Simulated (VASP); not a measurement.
Calculation: vdW-DF2, VASP's PBE PAW potentials (set 64) (plane waves; VASP).

Input for VASP

### KPOINTS
```
Automatic mesh
0
Gamma
6 6 6
0 0 0
```

INCAR:
```
ENCUT = 520
NELM = 100   ! most electronic steps
LWAVE = .FALSE.
AGGAC = 0.0
EDIFF = 1E-7
LUSE_VDW = .TRUE.
ISIF = 2   ! forces and stress, cell fixed
LCHARG = .FALSE.
ALGO = Normal
LREAL = .FALSE.   ! projection in real space or not
GGA = ML
SYSTEM = Ag2O
ISMEAR = 1   ! Methfessel-Paxton
SIGMA = 0.1   ! width (eV)
LASPH = .TRUE.   ! aspherical one-centre terms
ZAB_VDW = -1.8867
PREC = Accurate
LMAXMIX = 4   ! l cut-off of mixed one-centre charges
```

### POSCAR
```
Ag2O
1
    4.9416854393     0.0000000000     0.0000000000
    0.0000000000     4.9416854393     0.0000000000
    0.0000000000     0.0000000000     4.9416854393
Ag O
4 2
Direct
  0.7500000000   0.2500000000   0.7500000000
  0.2500000000   0.7500000000   0.7500000000
  0.7500000000   0.7500000000   0.2500000000
  0.2500000000   0.2500000000   0.2500000000
  0.0000000000   1.0000000000   0.0000000000
  0.5000000000   0.5000000000   0.5000000000
```

POTCAR, in this order: Ag O (PBE.64 set). Program: vasp_std.

Question: What does the run give for the energy per atom (σ→0), band gap (on the k-mesh)?

Answer: 
```json
{
 "energy per atom (σ→0)": "-0.970 eV/atom",
 "band gap (on the k-mesh)": "none (metal, semimetal or under 0.01 eV)"
}
```

**OSZICAR**
```
...
DAV:  10    -0.582197376146E+01   -0.76866E-03   -0.88415E-03  1352   0.658E-01    0.282E-01
DAV:  11    -0.582148971251E+01    0.48405E-03   -0.15091E-03  1446   0.247E-01    0.882E-02
DAV:  12    -0.582153216867E+01   -0.42456E-04   -0.13173E-04  1562   0.765E-02    0.311E-02
DAV:  13    -0.582152421523E+01    0.79534E-05   -0.52922E-05  1563   0.464E-02    0.550E-03
DAV:  14    -0.582152370660E+01    0.50863E-06   -0.35351E-06  1394   0.148E-02    0.204E-03
DAV:  15    -0.582152389687E+01   -0.19027E-06   -0.12644E-06  1394   0.619E-03    0.188E-03
DAV:  16    -0.582152383418E+01    0.62695E-07   -0.18974E-07   873   0.282E-03
   1 F= -.58215238E+01 E0= -.58216927E+01  d E =0.506611E-03
```

The compound is Ag2O in the cuprite structure. It was relaxed first, which changed the volume by +14 %.
